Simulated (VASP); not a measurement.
# MgS₂ (space group C2/m): computed properties

Method: LDA (Ceperley-Alder, Perdew-Zunger), VASP's LDA PAW potentials (set 64) (plane waves; VASP).

space group: C2/m (12)
cell: a = 6.777 Å, b = 3.846 Å, c = 5.020 Å, α = 90.00°, β = 116.44°, γ = 90.00°
volume per atom: 19.52 Å³/atom
band gap (over mesh and band path): 0.89 eV
smallest direct gap (over mesh and band path): 0.95 eV
density: 2.51 g/cm³
mean ε∞ (independent particles): 7.09
optical Γ-point spectrum: 152, 171, 279, 299, 307, 517 cm⁻¹

```
MgS2
1.0
    3.38860    -1.92278    -0.00136
    3.38860     1.92278    -0.00136
   -2.23298     0.00000     4.49562
Mg S
1 2
Direct
  0.50000   0.50000   0.50000
  0.91898   0.91898   0.76930
  0.08102   0.08102   0.23070
```

The structure comes from a computed database's MgS2 entry (C2/m); how it stands against other phases isn't given here. It was relaxed first. Symmetry was kept, and the relaxed cell isn't a minimum: its computed elastic constants fail the Born stability criteria (C66 is about −8 GPa), so a shear that lowers the symmetry would lower the energy. The values above are for this unstable, symmetry-held structure.
